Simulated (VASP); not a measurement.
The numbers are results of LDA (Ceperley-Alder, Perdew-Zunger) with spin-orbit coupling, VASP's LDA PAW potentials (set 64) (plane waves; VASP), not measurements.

A VASP calculation is set up with these files.

### KPOINTS
```
K-points
0
Gamma
  8 8 7
```

POSCAR:
```
YSi2
4.0249020
  1.0000001213   0.0000000000   0.0000000000
 -0.5000000607   0.8660255392   0.0000000000
  0.0000000000   0.0000000000   0.9607464327
Y Si
1 2
Cart
  1.0000001213   0.0000000000   0.0000000000
 -0.0000005000   0.5773506482   0.4803732163
  0.5000005607   0.2886748911   0.4803732163
```

### INCAR
```
! general
SYSTEM     = YSi2
PREC       = Accurate
ENCUT      = 400
LREAL      = .False.
LASPH      = .True.

! electronic loop
EDIFF      = 1E-6
NELM       = 100
ALGO       = Normal
LMAXMIX    = 4

! smearing
ISMEAR     = 0
SIGMA      = 0.05

! functional
GGA_COMPAT = .False.

! spin
MAGMOM     = 0 0 0 0 0 0 0 0 0
LSORBIT    = .True.

! output
LWAVE      = .False.
LCHARG     = .False.
```

### KPOINTS_OPT
```
k-points along high-symmetry lines
5
Line-mode
Reciprocal
  0.000000   0.000000   0.000000 ! GAMMA
  0.500000   0.000000   0.000000 ! M

  0.500000   0.000000   0.000000 ! M
  0.333333   0.333333   0.000000 ! K

  0.333333   0.333333   0.000000 ! K
  0.000000   0.000000   0.000000 ! GAMMA

  0.000000   0.000000   0.000000 ! GAMMA
  0.000000   0.000000   0.500000 ! A

  0.000000   0.000000   0.500000 ! A
  0.500000   0.000000   0.500000 ! L

  0.500000   0.000000   0.500000 ! L
  0.333333   0.333333   0.500000 ! H

  0.333333   0.333333   0.500000 ! H
  0.000000   0.000000   0.500000 ! A

  0.500000   0.000000   0.500000 ! L
  0.500000   0.000000   0.000000 ! M

  0.333333   0.333333   0.500000 ! H
  0.333333   0.333333   0.000000 ! K
```

POTCAR, in this order: Y_sv Si (LDA.64 set). Program: vasp_ncl.

**Question.** Estimate the energy per atom (σ→0), band gap (over mesh and band path).

**Answer.** 
```json
{
  "energy per atom (σ→0)": "-6.924 eV/atom",
  "band gap (over mesh and band path)": "none (metal, semimetal or under 0.01 eV)"
}
```

**OSZICAR**
```
...
DAV:   9    -0.207743892113E+02    0.18659E-02   -0.46675E-02  2708   0.134E+00    0.731E-01
DAV:  10    -0.207734640060E+02    0.92521E-03   -0.78243E-03  2596   0.516E-01    0.269E-01
DAV:  11    -0.207734239033E+02    0.40103E-04   -0.42481E-04  2770   0.186E-01    0.630E-02
DAV:  12    -0.207734257568E+02   -0.18535E-05   -0.45255E-05  3280   0.382E-02    0.209E-02
DAV:  13    -0.207734260839E+02   -0.32714E-06   -0.10192E-06  2090   0.866E-03
   1 F= -.20773426E+02 E0= -.20772712E+02  d E =-.142763E-02  mag=    -0.0000     0.0000    -0.0000
       N       E                     dE             ncg
       N       E                     dE             ncg
```

The structure comes from a computed database's YSi2 entry (P6/mmm); how it stands against other phases isn't given here. It was relaxed first, which changed the volume by -5 %.
